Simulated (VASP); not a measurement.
These are PBE GGA, VASP's PBE PAW potentials (set 64) (plane waves; VASP 6.6.1) values and carry that method's errors.

VASP ran on this input.

File POSCAR:
```
CdF2
1
    0.0000000000     2.6918780000     2.6918780000
    2.6918780000     0.0000000000     2.6918780000
    2.6918780000     2.6918780000     0.0000000000
Cd F
1 2
Direct
  0.0000000000   0.0000000000   0.0000000000
  0.2500000000   0.2500000000   0.2500000000
  0.7500000000   0.7500000000   0.7500000000
```

INCAR:
```
SYSTEM = CdF2
PREC = Accurate
ENCUT = 400
EDIFF = 1E-6
NELM = 100
ALGO = Normal
LREAL = .FALSE.
LASPH = .TRUE.
ISMEAR = 0
SIGMA = 0.01
GGA = PE
LMAXMIX = 4
LWAVE = .FALSE.
LCHARG = .FALSE.
ISIF = 2
```

**KPOINTS**
```
Automatic mesh
0
Gamma
7 7 7
0 0 0
```

POTCAR, in this order: Cd F (PBE.64 set). Program: vasp_std.

What VASP printed:

File OSZICAR:
```
       N       E                     dE             d eps       ncg     rms          rms(c)
DAV:   1     0.163142033798E+03    0.16314E+03   -0.13861E+04   720   0.126E+03
DAV:   2    -0.634598736716E+01   -0.16949E+03   -0.16550E+03   770   0.344E+02
DAV:   3    -0.124868513954E+02   -0.61409E+01   -0.61285E+01   721   0.742E+01
DAV:   4    -0.125110205114E+02   -0.24169E-01   -0.24166E-01   756   0.477E+00
DAV:   5    -0.125110945968E+02   -0.74085E-04   -0.74084E-04   734   0.239E-01    0.104E+01
DAV:   6    -0.108731057548E+02    0.16380E+01   -0.46435E+00   893   0.415E+01    0.770E+00
DAV:   7    -0.108998906183E+02   -0.26785E-01   -0.77626E-01   683   0.896E+00    0.446E+00
DAV:   8    -0.108889946316E+02    0.10896E-01   -0.14065E-01   745   0.385E+00    0.642E-01
DAV:   9    -0.108809599996E+02    0.80346E-02   -0.37133E-02   870   0.249E+00    0.877E-02
DAV:  10    -0.108815522823E+02   -0.59228E-03   -0.26826E-03   703   0.634E-01    0.107E-01
DAV:  11    -0.108816338012E+02   -0.81519E-04   -0.11199E-04   759   0.133E-01    0.341E-02
DAV:  12    -0.108816532238E+02   -0.19423E-04   -0.37983E-05   702   0.605E-02    0.146E-02
DAV:  13    -0.108816545680E+02   -0.13441E-05   -0.60716E-06   769   0.218E-02    0.395E-03
DAV:  14    -0.108816543493E+02    0.21870E-06   -0.73983E-07   514   0.126E-02
   1 F= -.10881654E+02 E0= -.10881654E+02  d E =-.147653E-81
```

OUTCAR:
```
------------------------ aborting loop because EDIFF is reached ----------------------------------------
  FORCE on cell =-STRESS in cart. coord.  units (eV):
  Direction    XX          YY          ZZ          XY          YZ          ZX
  --------------------------------------------------------------------------------------
  Total       -0.8178477     -0.8178477     -0.8178477      0.0000000      0.0000000      0.0000000
  in kB      -33.5882125    -33.5882125    -33.5882125      0.0000000      0.0000000      0.0000000
  external PRESSURE =     -33.5882125 kB  Pullay stress =       0.0000000 kB
  volume of cell :       39.01
      direct lattice vectors                 reciprocal lattice vectors
     0.000000000  2.691878000  2.691878000    -0.185743930  0.185743930  0.185743930
     2.691878000  0.000000000  2.691878000     0.185743930 -0.185743930  0.185743930
     2.691878000  2.691878000  0.000000000     0.185743930  0.185743930 -0.185743930
 POSITION                                       TOTAL-FORCE (eV/Angst)
 -----------------------------------------------------------------------------------
      0.00000      0.00000      0.00000         0.000000      0.000000      0.000000
      1.34594      1.34594      1.34594         0.000000      0.000000      0.000000
      4.03782      4.03782      4.03782        -0.000000     -0.000000     -0.000000
 -----------------------------------------------------------------------------------
    total drift:                                0.000000      0.000000      0.000000
  FREE ENERGIE OF THE ION-ELECTRON SYSTEM (eV)
  ---------------------------------------------------
  free  energy   TOTEN  =       -10.8816543493 eV

  energy  without entropy=      -10.8816543493  energy(sigma->0) =      -10.88165435
```
(Selected blocks of OUTCAR.)

At this cut-off the stress carries a Pulay error as large as the pressure itself, so the negative sign printed here doesn't show that the cell is stretched. The same error pulls relaxed volumes low.

The structure is the fluorite one of a computed database's CdF2 entry, with its cell rescaled; how it stands against other phases isn't given here. The cell was not relaxed at this level.
